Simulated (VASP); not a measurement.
# BAu (P-6m2) in VASP: further runs, part 2 of 2

VASP 6.6.1. The steps go on from the part before.

### Step 4. Relaxation of the atoms, revPBE, non-collinear spin, random start, spin-orbit coupling (cell strained at random at fixed volume)

INCAR

```
SYSTEM = BAu
PREC     = Accurate       ! precision mode
ENCUT    = 500            ! plane-wave cutoff, eV
EDIFF    = 1E-6           ! SCF threshold, eV
ISMEAR   = 0              ! smearing method
SIGMA    = 0.1            ! smearing width, eV
LREAL    = .False.        ! projectors in reciprocal space
LASPH    = .True.         ! aspherical terms in the spheres
NELM     = 100            ! most SCF steps
ALGO     = Normal         ! electronic algorithm
ISIF     = 2              ! what is computed and relaxed
LWAVE    = .False.        ! write WAVECAR
LCHARG   = .False.        ! write CHGCAR
MAGMOM   = -0.198 -0.113 -0.179 0 0 0 ! initial moments
LORBIT   = 11             ! projections on sites
LSORBIT  = .True.         ! spin-orbit coupling
GGA_COMPAT= .False.      
LORBMOM  = .True.       
LMAXMIX  = 4              ! l up to which the mixer works
GGA      = RE             ! functional
IBRION   = 2              ! ionic algorithm
NSW      = 60             ! ionic steps
EDIFFG   = -0.005         ! ionic threshold
```

KPOINTS

```
regular mesh
0
Gamma
  5 5 5
  0 0 0
```

POSCAR

```
BAu
1.0
    3.1823090000      0.0127440000      0.0114200000
   -1.5801180000      2.7890950000     -0.0423690000
    0.0100520000     -0.0372630000      2.9067820000
B Au
1 1
Cartesian
    0.0000000000      0.0000000000      0.0000000000
    0.0123677919      1.8450224212      1.4289514874
```

Potentials or basis: VASP PAW PBE potentials, release 64 (B, Au).

Started as:

```console
$ cat potpaw_PBE.64/B/POTCAR potpaw_PBE.64/Au/POTCAR > POTCAR
$ mpirun -np 1 vasp_ncl > vasp.out
```

OUTCAR:

```text
SYSTEM = BAu
   PREC = Accurate
   ENCUT = 500
   EDIFF = 1E-6
   ISMEAR = 0
   LREAL = .False.
   LASPH = .True.
   NELM = 100
   ISIF = 2
   LORBIT = 11
   LSORBIT = .True.
   GGA = RE
   IBRION = 2
   NSW = 60
   EDIFFG = -0.005

 ion  position               nearest neighbor table
   1  0.000  0.000  0.000-   2 2.32   2 2.33   2 2.34   2 2.36   2 2.36   2 2.39
   2  0.333  0.667  0.500-   1 2.32   1 2.33   1 2.34   1 2.36   1 2.36   1 2.39

  LATTYP: Found a triclinic cell.
 ALAT       =     3.2277353707
 B/A-ratio  =     1.9357215426
 C/A-ratio  =     0.9932265825
 COS(alpha) =     0.0023924469
 COS(beta)  =     0.5106691681
 COS(gamma) =     0.7623407059

  Lattice vectors:

 A1 = (  -1.6021910000,  -2.8018390000,   0.0309490000)
 A2 = (  -4.7945520000,  -2.7773200000,  -2.8872530000)
 A3 = (   1.5801180000,  -2.7890950000,   0.0423690000)

Analysis of symmetry for initial positions (statically):
=====================================================================
 Subroutine PRICEL returns:
 Original cell was already a primitive cell.

 Routine SETGRP: Setting up the symmetry group for a
 triclinic supercell.

 Subroutine GETGRP returns: Found  1 space group operations
 (whereof  1 operations were pure point group operations)
 out of a pool of  2 trial point group operations.

The static configuration has the point symmetry C_1 .

Analysis of symmetry for dynamics (positions and initial velocities):
=====================================================================
 Subroutine PRICEL returns:
 Original cell was already a primitive cell.

 Routine SETGRP: Setting up the symmetry group for a
 triclinic supercell.

 Subroutine GETGRP returns: Found  1 space group operations
 (whereof  1 operations were pure point group operations)
 out of a pool of  2 trial point group operations.

The dynamic configuration has the point symmetry C_1 .

Analysis of structural, dynamic, and magnetic symmetry:
=====================================================================
 Subroutine PRICEL returns:
 Original cell was already a primitive cell.

 Routine SETGRP: Setting up the symmetry group for a
 triclinic supercell.

 Subroutine GETGRP returns: Found  1 space group operations
 (whereof  1 operations were pure point group operations)
 out of a pool of  2 trial point group operations.

The overall configuration has the point symmetry C_1 .

 Subroutine INISYM returns: Found  1 space group operations
 (whereof  1 operations are pure point group operations),
 and found     1 'primitive' translations

----------------------------------------------------------------------------------------

                                     Primitive cell

  volume of cell :      25.8538

  direct lattice vectors                    reciprocal lattice vectors
     3.182309000  0.012744000  0.011420000     0.313521580  0.177638854  0.001193016
    -1.580118000  2.789095000 -0.042369000    -0.001449289  0.357787918  0.004591613
     0.010052000 -0.037263000  2.906782000    -0.001252870  0.004517188  0.344085287

  length of vectors
[... 212 lines left out ...]

 Free energy of the ion-electron system (eV)
  ---------------------------------------------------
  ext. energy  EPLUGINS =         0.00000000
  ---------------------------------------------------
  free energy    TOTEN  =        -7.62227491 eV

  energy without entropy =       -7.61912609  energy(sigma->0) =       -7.62070050

 E-fermi :   9.0704     XC(G=0): -12.1525

 val. band max:        8.9881011383   @ k =   0.4000   0.2000   0.2000
 cond. band min:       9.0766529843   @ k =   0.4000  -0.4000   0.0000
 fundamental gap:      0.0885518460
 Fermi energy:         9.0703586916

 k-point     1 :       0.0000    0.0000    0.0000
  band No.  band energies     occupation
      1      -3.6789      1.00000
      2      -3.6789      1.00000
      3       1.3925      1.00000
      4       1.3925      1.00000
      5       1.8673      1.00000
      6       1.8673      1.00000
[... 589 lines left out ...]
     21      19.0133      0.00000
     22      19.2182      0.00000

 [... further k-points ...]
[... 5 lines left out ...]
  --------------------------------------------------------------------------------------
  -------------------------------------------------------------------------------------
  Total        0.5594919      0.5870271     -0.6585519      0.0458827      0.2459766     -0.0786198
  in kB       34.6721363     36.3785178    -40.8109631      2.8433858     15.2433601     -4.8721280
  external PRESSURE =      10.0798970 kB  Pullay stress =       0.0000000 kB
[... 17 lines left out ...]
  FREE ENERGIE OF THE ION-ELECTRON SYSTEM (eV)
  ---------------------------------------------------
  free  energy   TOTEN  =        -7.6222749103 eV

  energy  without entropy=       -7.6191260877  energy(sigma->0) =       -7.62070050

 reached required accuracy - stopping structural energy minimisation

 orbital moment (x)

 # of ion     p       d       tot
 ----------------------------------------
  1        -0.000   0.000  -0.000
  2         0.000   0.000   0.000
 ----------------------------------------
            0.000   0.000   0.000

 orbital moment (y)

 # of ion     p       d       tot
 ----------------------------------------
  1        -0.000   0.000  -0.000
  2        -0.000   0.000   0.000
 ----------------------------------------
           -0.000   0.000   0.000

 orbital moment (z)

 # of ion     p       d       tot
 ----------------------------------------
  1         0.000   0.000   0.000
  2        -0.000  -0.000  -0.000
 ----------------------------------------
            0.000  -0.000  -0.000

 Spin-Orbit-Coupling matrix elements

 Ion:    1  E_soc:      0.0000492
 l=   1
     0.0000000     0.0000069     0.0000106
     0.0000069     0.0000000     0.0000071
     0.0000106     0.0000071     0.0000000
 l=   2
     0.0000000     0.0000000     0.0000000     0.0000000     0.0000000
     0.0000000     0.0000000     0.0000000     0.0000000     0.0000000
     0.0000000     0.0000000     0.0000000     0.0000000     0.0000000
     0.0000000     0.0000000     0.0000000     0.0000000     0.0000000
     0.0000000     0.0000000     0.0000000     0.0000000     0.0000000
 l=   3
     0.0000000     0.0000000     0.0000000     0.0000000     0.0000000     0.0000000     0.0000000
     0.0000000     0.0000000     0.0000000     0.0000000     0.0000000     0.0000000     0.0000000
     0.0000000     0.0000000     0.0000000     0.0000000     0.0000000     0.0000000     0.0000000
     0.0000000     0.0000000     0.0000000     0.0000000     0.0000000     0.0000000     0.0000000
     0.0000000     0.0000000     0.0000000     0.0000000     0.0000000     0.0000000     0.0000000
     0.0000000     0.0000000     0.0000000     0.0000000     0.0000000     0.0000000     0.0000000
     0.0000000     0.0000000     0.0000000     0.0000000     0.0000000     0.0000000     0.0000000

 Ion:    2  E_soc:     -0.6869593
 l=   1
     0.0000000    -0.0370244    -0.0410203
    -0.0370244     0.0000000    -0.0367727
    -0.0410203    -0.0367727     0.0000000
 l=   2
     0.0000000    -0.0157485     0.0000000    -0.0157540    -0.0532057
    -0.0157485     0.0000000    -0.0480859    -0.0164479    -0.0156731
     0.0000000    -0.0480859     0.0000000    -0.0479644     0.0000000
    -0.0157540    -0.0164479    -0.0479644     0.0000000    -0.0157828
    -0.0532057    -0.0156731     0.0000000    -0.0157828     0.0000000
 l=   3
     0.0000000     0.0000000     0.0000000     0.0000000     0.0000000     0.0000000     0.0000000
     0.0000000     0.0000000     0.0000000     0.0000000     0.0000000     0.0000000     0.0000000
     0.0000000     0.0000000     0.0000000     0.0000000     0.0000000     0.0000000     0.0000000
     0.0000000     0.0000000     0.0000000     0.0000000     0.0000000     0.0000000     0.0000000
     0.0000000     0.0000000     0.0000000     0.0000000     0.0000000     0.0000000     0.0000000
     0.0000000     0.0000000     0.0000000     0.0000000     0.0000000     0.0000000     0.0000000
     0.0000000     0.0000000     0.0000000     0.0000000     0.0000000     0.0000000     0.0000000

 total charge

# of ion       s       p       d       tot
------------------------------------------
    1        0.678   0.889   0.000   1.567
    2        0.639   0.566   8.589   9.794
--------------------------------------------------
tot          1.317   1.455   8.589  11.361

 magnetization (x)

# of ion       s       p       d       tot
------------------------------------------
    1       -0.000  -0.000   0.000  -0.000
    2        0.000  -0.000   0.000   0.000
--------------------------------------------------
tot         -0.000  -0.000   0.000  -0.000

 magnetization (y)

# of ion       s       p       d       tot
------------------------------------------
    1       -0.000  -0.000   0.000  -0.000
    2        0.000  -0.000   0.000  -0.000
--------------------------------------------------
tot         -0.000  -0.000   0.000  -0.000

 magnetization (z)

# of ion       s       p       d       tot
------------------------------------------
    1       -0.000  -0.000   0.000  -0.000
    2        0.000  -0.000   0.000   0.000
--------------------------------------------------
tot         -0.000  -0.000   0.000  -0.000
```

It took 5.1 min on 1 thread of Intel Xeon Platinum 8375C at 2.90GHz (Ice Lake), shared host; peak memory 0.26 GiB.

What came out:

- Free energy: -7.6223 eV
- Energy gained by relaxing: 0.1 meV/atom
- Ionic steps: 3
- Pressure after relaxing: 1.0 GPa
- Net moment: 0.00 μB per cell
- Valence electrons inside the program's atomic spheres: B 1.57; Au 9.79

Forces on the atoms (eV/Å):
```
B    0.001  0.000 -0.003
Au  -0.001  0.000  0.003
```

Step by step:
```tsv
step	energy change (eV)	largest force (eV/Å)	pressure (GPa)
1	0.0000	0.0292	1.05
2	-0.0001	0.0200	1.02
3	-0.0001	0.0026	1.01
```

Final structure:
```yaml
crystal:
  lattice:
    - [3.18231, 0.01274, 0.01142]
    - [-1.58012, 2.78910, -0.04237]
    - [0.01005, -0.03726, 2.90678]
  atoms:
    - { symbol: B, position: [0.99957, 0.00112, 0.00024] }
    - { symbol: Au, position: [0.33376, 0.66555, 0.49976] }
```

Moments on the atoms (μB; x, y, z):
```
B   0.00 0.00 0.00
Au  0.00 0.00 0.00
```

Caveat: the k mesh is coarse (spacing up to 0.45 Å⁻¹), so the values aren't converged; the PAW data sets were made with another functional, which shifts forces and pressure a little.

### Step 5. For comparison

An earlier run on the cell as given: functional PBE; potentials or basis VASP PAW PBE potentials, release 64 (B, Au); cutoff 520 eV; k mesh 9 × 9 × 9; occupations fermi-dirac, width 0.05 eV; no spin polarisation.

- Pressure: -0.3 GPa
- Band gap on the k mesh: none (metal or under the smearing width)

### Step 6. Overview

| task | level | spin | cell | k mesh | cutoff (eV) | smearing | mesh quality | gap on the mesh (eV) | pressure (GPa) | relaxed volume (Å³/atom) |
| --- | --- | --- | --- | --- | --- | --- | --- | --- | --- | --- |
| relaxation of cell and atoms | PBE | off | relaxed | 9 × 9 × 9 | 600 | gaussian 0.05 eV | not flagged | none | 0.0 | 12.90 |
| relaxation of cell and atoms | RPBE | off | relaxed | 9 × 9 × 9 | 600 | gaussian 0.05 eV | not flagged | none | -0.1 | 13.17 |
| relaxation of the atoms | revPBE | non-collinear, random start, SOC | atoms relaxed from: cell strained at random at fixed volume | 5 × 5 × 5 | 500 | gaussian 0.1 eV | coarse | - | 1.0 | - |
| single point | PBE | off | as given | 9 × 9 × 9 | 520 | fermi-dirac 0.05 eV | not flagged | none | -0.3 | - |

Alike in all rows: potentials or basis VASP PAW PBE potentials, release 64 (B, Au).

Caveats: some runs use coarse meshes; the PAW data sets were made with another functional, which shifts forces and pressure a little (some runs).

Absolute energies hang on the potentials; compare differences alone.
